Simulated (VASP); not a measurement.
Method: PBE GGA, VASP's PBE PAW potentials (set 64) (plane waves; VASP 6.6.1).

VASP ran on this input.

### INCAR
```
# general
SYSTEM =CoGa
PREC   =Accurate
ENCUT  =400
LREAL  =F
LASPH  =T

# electronic loop
EDIFF  =1E-6
NELM   =100
ALGO   =Normal
LMAXMIX=4

# smearing
ISMEAR =1
SIGMA  =0.1

# functional
GGA    =PE

# ions
IBRION =2
NSW    =40
ISIF   =2
EDIFFG =-0.01

# output
LWAVE  =F
LCHARG =F
```

**POSCAR**
```
CoGa
1
    2.8800000000     0.0000000000     0.0000000000
    0.0000000000     2.8800000000     0.0000000000
    0.0000000000     0.0000000000     2.8800000000
Ga Co
1 1
Direct
  0.5416666667   0.5173611111   0.5000000000
  0.0000000000   0.0000000000   0.0000000000
```

File KPOINTS:
```
Automatic mesh
0
Gamma
10 10 10
0 0 0
```

POTCAR, in this order: Ga_d Co (PBE.64 set). Program: vasp_std.

Output of the run:

### OUTCAR
```
 ion  position               nearest neighbor table
   1  0.542  0.517  0.500-   2 2.40   2 2.40   2 2.46   2 2.46   2 2.54   2 2.54   2 2.59   2 2.59
  LATTYP: Found a simple cubic cell.
 ALAT       =     2.8800000000
 Subroutine PRICEL returns:
 Original cell was already a primitive cell.
 Subroutine GETGRP returns: Found  2 space group operations
The static configuration has the point symmetry C_1h.
The dynamic configuration has the point symmetry C_1h.
 Subroutine INISYM returns: Found  2 space group operations
 Subroutine IBZKPT returns following result:
 Found    312 irreducible k-points:

 Following reciprocal coordinates:
            Coordinates               Weight
  0.000000  0.000000  0.000000      1.000000
  0.100000  0.000000  0.000000      2.000000
  0.000000  0.100000  0.000000      2.000000
  0.000000  0.000000  0.100000      2.000000
  0.200000  0.000000  0.000000      2.000000
  0.000000  0.200000  0.000000      2.000000
  0.000000  0.000000  0.200000      2.000000
  0.300000  0.000000  0.000000      2.000000
  0.000000  0.300000  0.000000      2.000000
  0.000000  0.000000  0.300000      2.000000
  0.400000  0.000000  0.000000      2.000000
  0.000000  0.400000  0.000000      2.000000
  0.000000  0.000000  0.400000      2.000000
  0.500000  0.000000  0.000000      1.000000
  0.000000  0.500000  0.000000      1.000000
  0.000000  0.000000  0.500000      1.000000
  0.100000  0.100000  0.000000      2.000000
  0.000000  0.100000  0.100000      4.000000
  0.100000  0.000000  0.100000      4.000000
 -0.100000  0.100000  0.000000      2.000000
  0.200000  0.100000  0.000000      2.000000
  0.000000  0.200000  0.100000      4.000000
  0.100000  0.000000  0.200000      4.000000
 -0.100000  0.200000  0.000000      2.000000
 -0.200000  0.000000  0.100000      4.000000
  0.000000  0.100000  0.200000      4.000000
  0.200000 -0.100000  0.000000      2.000000
  0.100000  0.200000  0.000000      2.000000
  0.300000  0.100000  0.000000      2.000000
  0.000000  0.300000  0.100000      4.000000
  0.100000  0.000000  0.300000      4.000000
 -0.100000  0.300000  0.000000      2.000000
 -0.300000  0.000000  0.100000      4.000000
  0.000000  0.100000  0.300000      4.000000
  0.300000 -0.100000  0.000000      2.000000
  0.100000  0.300000  0.000000      2.000000
  0.400000  0.100000  0.000000      2.000000
  0.000000  0.400000  0.100000      4.000000
  0.100000  0.000000  0.400000      4.000000
 -0.100000  0.400000  0.000000      2.000000
   k-points           NKPTS =    312   k-points in BZ     NKDIM =    312   number of bands    NBANDS=     15
   number of dos      NEDOS =    301   number of ions     NIONS =      2
   total plane-waves  NPLWV =   8000
   dimension x,y,z NGX =    20 NGY =   20 NGZ =   20
   dimension x,y,z NGXF=    40 NGYF=   40 NGZF=   40
   ions per type =               1   1
   PREC   = accura    normal or accurate (medium, high low for compatibility)
   ISTART =      0    job   : 0-new  1-cont  2-samecut
   ICHARG =      2    charge: 1-file 2-atom 10-const
   ISPIN  =      1    spin polarized calculation?
   LNONCOLLINEAR =      F non collinear calculations
   LSORBIT =      F    spin-orbit coupling
   INIWAV =      1    electr: 0-lowe 1-rand  2-diag
   ENCUT  =  400.0 eV  29.40 Ry    5.42 a.u.   4.70  4.70  4.70*2*pi/ulx,y,z
   NELM   =    100;   NELMIN=  2; NELMDL= -5     # of ELM steps
   EDIFF  = 0.1E-05   stopping-criterion for ELM
   LREAL  =      F    real-space projection
   NLSPLINE    = F    spline interpolate recip. space projectors
   LMAXMIX     =    4 max onsite mixed and CHGCAR
   VOSKOWN=      0    Vosko Wilk Nusair interpolation
...
```

**OSZICAR**
```
       N       E                     dE             d eps       ncg     rms          rms(c)
DAV:   1     0.884487546619E+02    0.88449E+02   -0.92747E+03  9951   0.224E+03
DAV:   2    -0.705565637547E+01   -0.95504E+02   -0.93481E+02  9710   0.325E+02
DAV:   3    -0.113327046797E+02   -0.42770E+01   -0.42634E+01 10977   0.748E+01
DAV:   4    -0.113957461093E+02   -0.63041E-01   -0.63032E-01 12611   0.849E+00
DAV:   5    -0.113974566081E+02   -0.17105E-02   -0.17105E-02 11565   0.119E+00    0.951E+00
DAV:   6    -0.124233785815E+02   -0.10259E+01   -0.22010E+01 10524   0.626E+01    0.113E+01
DAV:   7    -0.104490536011E+02    0.19743E+01   -0.90083E+00  9696   0.464E+01    0.182E+00
DAV:   8    -0.104292127081E+02    0.19841E-01   -0.24287E-01 11235   0.544E+00    0.625E-01
DAV:   9    -0.104236251097E+02    0.55876E-02   -0.18570E-02 12956   0.217E+00    0.129E-01
DAV:  10    -0.104233742345E+02    0.25088E-03   -0.63512E-04 12562   0.355E-01    0.625E-02
DAV:  11    -0.104233579983E+02    0.16236E-04   -0.54049E-05 12847   0.116E-01    0.144E-02
DAV:  12    -0.104233574269E+02    0.57142E-06   -0.35853E-06 10405   0.307E-02
   1 F= -.10423357E+02 E0= -.10423555E+02  d E =-.104234E+02
       N       E                     dE             d eps       ncg     rms          rms(c)
DAV:   1    -0.104470074458E+02   -0.23649E-01   -0.12230E+01  9360   0.290E+01    0.315E-01
DAV:   2    -0.104687445670E+02   -0.21737E-01   -0.23215E-01 10806   0.645E+00    0.337E-01
DAV:   3    -0.104680635725E+02    0.68099E-03   -0.13328E-02 14233   0.154E+00    0.166E-01
DAV:   4    -0.104678294578E+02    0.23411E-03   -0.31651E-04 10866   0.228E-01    0.881E-02
DAV:   5    -0.104677550572E+02    0.74401E-04   -0.19033E-04 13082   0.133E-01    0.718E-03
DAV:   6    -0.104677549643E+02    0.92899E-07   -0.58240E-06 11304   0.386E-02
   2 F= -.10467755E+02 E0= -.10467986E+02  d E =-.443975E-01
       N       E                     dE             d eps       ncg     rms          rms(c)
DAV:   1    -0.104674205227E+02    0.33453E-03   -0.53453E+00  9402   0.188E+01    0.198E-01
DAV:   2    -0.104760882357E+02   -0.86677E-02   -0.92398E-02 11005   0.406E+00    0.180E-01
DAV:   3    -0.104760228711E+02    0.65365E-04   -0.46552E-03 13931   0.871E-01    0.112E-01
DAV:   4    -0.104759055305E+02    0.11734E-03   -0.19575E-04 13564   0.218E-01    0.556E-02
DAV:   5    -0.104758773201E+02    0.28210E-04   -0.76213E-05 11966   0.805E-02    0.454E-03
DAV:   6    -0.104758770460E+02    0.27416E-06   -0.26929E-06 10241   0.278E-02
   3 F= -.10475877E+02 E0= -.10476114E+02  d E =-.525196E-01
       N       E                     dE             d eps       ncg     rms          rms(c)
DAV:   1    -0.104758512011E+02    0.26119E-04   -0.13417E-02  9591   0.931E-01    0.905E-03
DAV:   2    -0.104758698855E+02   -0.18684E-04   -0.19977E-04 10969   0.189E-01    0.592E-03
DAV:   3    -0.104758701345E+02   -0.24901E-06   -0.58594E-06 12590   0.220E-02
   4 F= -.10475870E+02 E0= -.10476107E+02  d E =-.525127E-01
       N       E                     dE             d eps       ncg     rms          rms(c)
DAV:   1    -0.104758800545E+02   -0.10169E-04   -0.55560E-03  9570   0.599E-01    0.577E-03
DAV:   2    -0.104758878496E+02   -0.77951E-05   -0.83384E-05 11012   0.122E-01    0.387E-03
DAV:   3    -0.104758880284E+02   -0.17884E-06   -0.29384E-06 11182   0.198E-02
   5 F= -.10475888E+02 E0= -.10476124E+02  d E =-.178940E-04
       N       E                     dE             d eps       ncg     rms          rms(c)
DAV:   1    -0.104758884060E+02   -0.55645E-06   -0.13926E-03  9598   0.300E-01    0.407E-03
DAV:   2    -0.104758903372E+02   -0.19311E-05   -0.21045E-05 10980   0.616E-02    0.267E-03
DAV:   3    -0.104758903179E+02    0.19287E-07   -0.50145E-07  6792   0.847E-03
   6 F= -.10475890E+02 E0= -.10476127E+02  d E =-.201834E-04
       N       E                     dE             d eps       ncg     rms          rms(c)
DAV:   1    -0.104758941236E+02   -0.37865E-05   -0.29492E-03  9514   0.437E-01    0.428E-03
DAV:   2    -0.104758982690E+02   -0.41454E-05   -0.44419E-05 11047   0.893E-02    0.284E-03
DAV:   3    -0.104758983566E+02   -0.87552E-07   -0.14366E-06  9066   0.145E-02
   7 F= -.10475898E+02 E0= -.10476135E+02  d E =-.803868E-05
```

OUTCAR:
```
------------------------ aborting loop because EDIFF is reached ----------------------------------------
  FORCE on cell =-STRESS in cart. coord.  units (eV):
  Direction    XX          YY          ZZ          XY          YZ          ZX
  --------------------------------------------------------------------------------------
  Total       -0.0232974     -0.0236128     -0.0232084      0.0000170      0.0000000      0.0000000
  in kB       -1.5625710     -1.5837280     -1.5566080      0.0011421      0.0000000      0.0000000
  external PRESSURE =      -1.5676357 kB  Pullay stress =       0.0000000 kB
  volume of cell :       23.89
      direct lattice vectors                 reciprocal lattice vectors
     2.880000000  0.000000000  0.000000000     0.347222222  0.000000000  0.000000000
     0.000000000  2.880000000  0.000000000     0.000000000  0.347222222  0.000000000
     0.000000000  0.000000000  2.880000000     0.000000000  0.000000000  0.347222222
 POSITION                                       TOTAL-FORCE (eV/Angst)
 -----------------------------------------------------------------------------------
      1.50023      1.46505      1.44000        -0.002003     -0.000632      0.000000
      0.05977      0.02495      0.00000         0.002003      0.000632      0.000000
 -----------------------------------------------------------------------------------
    total drift:                                0.000844     -0.000637     -0.000002
  FREE ENERGIE OF THE ION-ELECTRON SYSTEM (eV)
  ---------------------------------------------------
  free  energy   TOTEN  =       -10.4758983566 eV

  energy  without entropy=      -10.4766075930  energy(sigma->0) =      -10.47613477

 reached required accuracy - stopping structural energy minimisation
```
(Selected blocks of OUTCAR.)

CONTCAR:
```
CoGa
   1.00000000000000
     2.8799999999999999    0.0000000000000000    0.0000000000000000
     0.0000000000000000    2.8799999999999999    0.0000000000000000
     0.0000000000000000    0.0000000000000000    2.8799999999999999
  Ga              Co
     1     1
Direct
     0.5209135881512506    0.5086990236837651    0.5000000000000000
     0.0207530785487524    0.0086620874162364    0.0000000000000000
```

OUTCAR:
```
 val. band max:        9.7611820421   @ k =   0.0000   0.4000   0.4000

 cond. band min:       9.8207127580   @ k =   0.3000  -0.1000   0.5000


 Fermi energy:         9.7752301476

 k-point     1 :       0.0000    0.0000    0.0000
  band No.  band energies     occupation
      1      -5.4088      2.00000
      2      -5.4088      2.00000
      3      -5.0642      2.00000
      4      -5.0642      2.00000
      5      -5.0642      2.00000
      6      -2.3006      2.00000
      7       7.2178      2.00000
      8       7.2178      2.00000
      9       9.0219      2.00000
     10       9.0219      2.00000
     11       9.0220      2.00000
     12      14.9606      0.00000
     13      14.9606      0.00000
     14      14.9606      0.00000
     15      20.7943      0.00000

 k-point     2 :       0.1000    0.0000    0.0000
  band No.  band energies     occupation
      1      -5.4036      2.00000
      2      -5.3828      2.00000
      3      -5.0734      2.00000
      4      -5.0734      2.00000
      5      -5.0618      2.00000
      6      -2.1118      2.00000
      7       7.1790      2.00000
      8       7.2387      2.00000
      9       8.8993      2.00000
     10       8.8993      2.00000
     11       9.0228      2.00000
     12      13.6486      0.00000
     13      15.2910      0.00000
     14      15.2910      0.00000
     15      20.8297      0.00000

 k-point     3 :       0.0000    0.1000    0.0000
  band No.  band energies     occupation
      1      -5.4036      2.00000
      2      -5.3828      2.00000
      3      -5.0734      2.00000
      4      -5.0734      2.00000
      5      -5.0618      2.00000
      6      -2.1118      2.00000
      7       7.1790      2.00000
      8       7.2387      2.00000
      9       8.8993      2.00000
     10       8.8993      2.00000
     11       9.0228      2.00000
     12      13.6486      0.00000
     13      15.2910      0.00000
     14      15.2910      0.00000
     15      20.8297      0.00000
...
```

The compound is CoGa in the CsCl type structure. It is a metal: the "val. band max" and "cond. band min" in the output are only the mesh levels next to the Fermi energy, not the edges of a gap. In the starting cell atoms are displaced from their ideal sites. This run relaxes the ions in a fixed cell. Symmetry was kept, so distortions that lower it aren't found. The run is not spin-polarised, so no magnetic state was tried.
